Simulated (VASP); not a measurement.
Computed with PBE GGA, VASP's PBE PAW potentials (set 64) (plane waves; VASP).

The input files of a VASP run:

POSCAR:
```
ZnS
1
   -0.0000000000     2.5065364586     2.5065364586
    2.5065364586     0.0000000000     2.5065364586
    2.5065364586     2.5065364586     0.0000000000
Zn S
1 1
Direct
  0.0000000000   0.0000000000   0.0000000000
  0.2500000000   0.2500000000   0.2500000000
```

**INCAR**
```
# general
SYSTEM  = ZnS
PREC    = Accurate
ENCUT   = 500
LREAL   = .FALSE.
LASPH   = .TRUE.

# electronic loop
EDIFF   = 1E-6
NELM    = 100
ALGO    = Normal
LMAXMIX = 4

# smearing
ISMEAR  = 0
SIGMA   = 0.05

# functional
GGA     = PE

# ions
IBRION  = 2
NSW     = 40
ISIF    = 3
EDIFFG  = -0.02
PSTRESS = 450

# output
LWAVE   = .FALSE.
LCHARG  = .FALSE.
```

**KPOINTS**
```
kpoints
0
Gamma
 9 9 9
0 0 0
```

POTCAR, in this order: Zn S (PBE.64 set). Program: vasp_std.

The resulting files:

### OUTCAR
```
 ion  position               nearest neighbor table
   1  0.000  0.000  0.000-   2 2.17   2 2.17   2 2.17   2 2.17
   2  0.250  0.250  0.250-   1 2.17   1 2.17   1 2.17   1 2.17
  LATTYP: Found a face centered cubic cell.
 ALAT       =     5.0130729172
 Subroutine PRICEL returns:
 Original cell was already a primitive cell.
 Subroutine GETGRP returns: Found 24 space group operations
The static configuration has the point symmetry T_d .
The dynamic configuration has the point symmetry T_d .
 Subroutine INISYM returns: Found 24 space group operations
 Subroutine IBZKPT returns following result:
 Found     35 irreducible k-points:

 Following reciprocal coordinates:
            Coordinates               Weight
  0.000000  0.000000  0.000000      1.000000
  0.111111  0.000000  0.000000      8.000000
  0.222222  0.000000  0.000000      8.000000
  0.333333  0.000000  0.000000      8.000000
  0.444444  0.000000  0.000000      8.000000
  0.111111  0.111111  0.000000      6.000000
  0.222222  0.111111  0.000000     24.000000
  0.333333  0.111111  0.000000     24.000000
  0.444444  0.111111  0.000000     24.000000
...
```

**OSZICAR**
```
       N       E                     dE             d eps       ncg     rms          rms(c)
DAV:   1     0.905251781568E+02    0.90525E+02   -0.93053E+03   918   0.172E+03
DAV:   2    -0.108217313322E+01   -0.91607E+02   -0.86438E+02   990   0.292E+02
DAV:   3    -0.660341573170E+01   -0.55212E+01   -0.54969E+01  1140   0.732E+01
DAV:   4    -0.667151931759E+01   -0.68104E-01   -0.68071E-01  1015   0.847E+00
DAV:   5    -0.667242782707E+01   -0.90851E-03   -0.90848E-03  1090   0.100E+00    0.111E+01
DAV:   6    -0.620914849475E+01    0.46328E+00   -0.10925E+00  1232   0.438E+01    0.814E+00
DAV:   7    -0.618566630488E+01    0.23482E-01   -0.56273E-01   955   0.815E+00    0.382E+00
DAV:   8    -0.618414843086E+01    0.15179E-02   -0.89250E-03  1145   0.177E+00    0.119E+00
DAV:   9    -0.618364485893E+01    0.50357E-03   -0.27167E-03   975   0.518E-01    0.118E-01
DAV:  10    -0.618368612680E+01   -0.41268E-04   -0.17634E-04  1085   0.170E-01    0.985E-02
DAV:  11    -0.618375650400E+01   -0.70377E-04   -0.63478E-05   950   0.113E-01    0.755E-02
DAV:  12    -0.618375367633E+01    0.28277E-05   -0.19156E-05  1375   0.107E-01    0.176E-02
DAV:  13    -0.618375402218E+01   -0.34585E-06   -0.22425E-06   922   0.150E-02
   1 F= 0.26623900E+01 E0= 0.26623900E+01  d E =0.266239E+01
       N       E                     dE             d eps       ncg     rms          rms(c)
DAV:   1    -0.160839699331E+02   -0.99002E+01   -0.10243E+02  1115   0.254E+02    0.318E+01
DAV:   2    -0.776523391860E+01    0.83187E+01   -0.91390E+01   915   0.310E+02    0.155E+01
DAV:   3    -0.426846014118E+01    0.34968E+01   -0.12428E+01  1080   0.105E+02    0.445E+00
DAV:   4    -0.406919760001E+01    0.19926E+00   -0.25077E+00  1321   0.316E+01    0.364E+00
DAV:   5    -0.401236361029E+01    0.56834E-01   -0.30093E-01  1110   0.176E+01    0.258E+00
DAV:   6    -0.399880282138E+01    0.13561E-01   -0.54162E-02  1406   0.611E+00    0.442E-01
DAV:   7    -0.399773837954E+01    0.10644E-02   -0.15703E-02   940   0.126E+00    0.390E-01
DAV:   8    -0.399737695656E+01    0.36142E-03   -0.30157E-03   983   0.599E-01    0.223E-01
DAV:   9    -0.399728991748E+01    0.87039E-04   -0.30729E-04  1080   0.245E-01    0.103E-01
DAV:  10    -0.399728847561E+01    0.14419E-05   -0.85874E-06  1073   0.513E-02    0.763E-02
DAV:  11    -0.399728558254E+01    0.28931E-05   -0.14403E-05   930   0.280E-02    0.160E-02
DAV:  12    -0.399728592800E+01   -0.34547E-06   -0.17133E-06   841   0.174E-02
   2 F= 0.30944797E+01 E0= 0.30944797E+01  d E =0.432090E+00
       N       E                     dE             d eps       ncg     rms          rms(c)
DAV:   1    -0.982509559984E+01   -0.58278E+01   -0.53932E+01  1060   0.226E+02    0.145E+01
DAV:   2    -0.635410013790E+01    0.34710E+01   -0.88395E+00  1065   0.942E+01    0.712E+00
DAV:   3    -0.584114700092E+01    0.51295E+00   -0.68601E-01  1169   0.178E+01    0.383E+00
DAV:   4    -0.572638508694E+01    0.11476E+00   -0.17076E-01  1020   0.556E+00    0.785E-01
DAV:   5    -0.571739318392E+01    0.89919E-02   -0.84858E-03  1120   0.484E+00    0.372E-01
DAV:   6    -0.571672971731E+01    0.66347E-03   -0.72921E-03  1070   0.130E+00    0.126E-01
DAV:   7    -0.571655195744E+01    0.17776E-03   -0.34895E-04  1188   0.657E-01    0.515E-02
DAV:   8    -0.571656680842E+01   -0.14851E-04   -0.97795E-05  1365   0.201E-01    0.255E-02
DAV:   9    -0.571656893623E+01   -0.21278E-05   -0.17385E-05   935   0.426E-02    0.679E-03
DAV:  10    -0.571656898838E+01   -0.52143E-07   -0.48768E-07   510   0.249E-02
   3 F= 0.25568754E+01 E0= 0.25568754E+01  d E =-.105515E+00
       N       E                     dE             d eps       ncg     rms          rms(c)
DAV:   1    -0.569156208164E+01    0.25007E-01   -0.24500E-02  1095   0.439E+00    0.340E-01
DAV:   2    -0.568970204796E+01    0.18600E-02   -0.64981E-03  1085   0.320E+00    0.148E-01
DAV:   3    -0.568948392511E+01    0.21812E-03   -0.24336E-04  1154   0.324E-01    0.710E-02
DAV:   4    -0.568942283840E+01    0.61087E-04   -0.83777E-05  1100   0.141E-01    0.313E-02
DAV:   5    -0.568942048502E+01    0.23534E-05   -0.55989E-06  1140   0.342E-02    0.197E-02
DAV:   6    -0.568941916614E+01    0.13189E-05   -0.28224E-06   862   0.363E-02    0.159E-03
DAV:   7    -0.568941923497E+01   -0.68830E-07   -0.10918E-06   500   0.105E-02
   4 F= 0.25565836E+01 E0= 0.25565836E+01  d E =-.105806E+00
```

OUTCAR:
```
------------------------ aborting loop because EDIFF is reached ----------------------------------------
  FORCE on cell =-STRESS in cart. coord.  units (eV):
  Direction    XX          YY          ZZ          XY          YZ          ZX
  --------------------------------------------------------------------------------------
  Total        8.2330717      8.2330717      8.2330717     -0.0000000     -0.0000000      0.0000000
  in kB      449.2943220    449.2943220    449.2943220     -0.0000000     -0.0000000      0.0000000
  external PRESSURE =      -0.7056780 kB  Pullay stress =     450.0000000 kB
  volume of cell :       29.36
      direct lattice vectors                 reciprocal lattice vectors
     0.000000000  2.448521104  2.448521104    -0.204204897  0.204204897  0.204204897
     2.448521104  0.000000000  2.448521104     0.204204897 -0.204204897  0.204204897
     2.448521104  2.448521104 -0.000000000     0.204204897  0.204204897 -0.204204897
  FREE ENERGIE OF THE ION-ELECTRON SYSTEM (eV)
  ---------------------------------------------------
  free  energy   TOTEN  =        -5.6894192350 eV

  energy  without entropy=       -5.6894192350  energy(sigma->0) =       -5.68941923
  enthalpy is  TOTEN    =         2.5565836428 eV   P V=        8.2460028778

 reached required accuracy - stopping structural energy minimisation
```
(Selected blocks of OUTCAR.)

File CONTCAR:
```
ZnS
   1.00000000000000
     0.0000000000000000    2.4485211044090773    2.4485211044090773
     2.4485211044090773    0.0000000000000000    2.4485211044090773
     2.4485211044090773    2.4485211044090773   -0.0000000000000000
  Zn              S
     1     1
Direct
     0.0000000000000000    0.0000000000000000    0.0000000000000000
     0.2500000000000000    0.2500000000000000    0.2500000000000000
```

Energy and stress use the plane-wave basis of the starting cell.

The compound is ZnS in the zinc blende structure. This run relaxes it under an external pressure of 45 GPa, where zinc blende is no longer the stable phase: real ZnS turns to the rock salt structure at lower pressure. Symmetry was kept, so distortions that lower it aren't found.
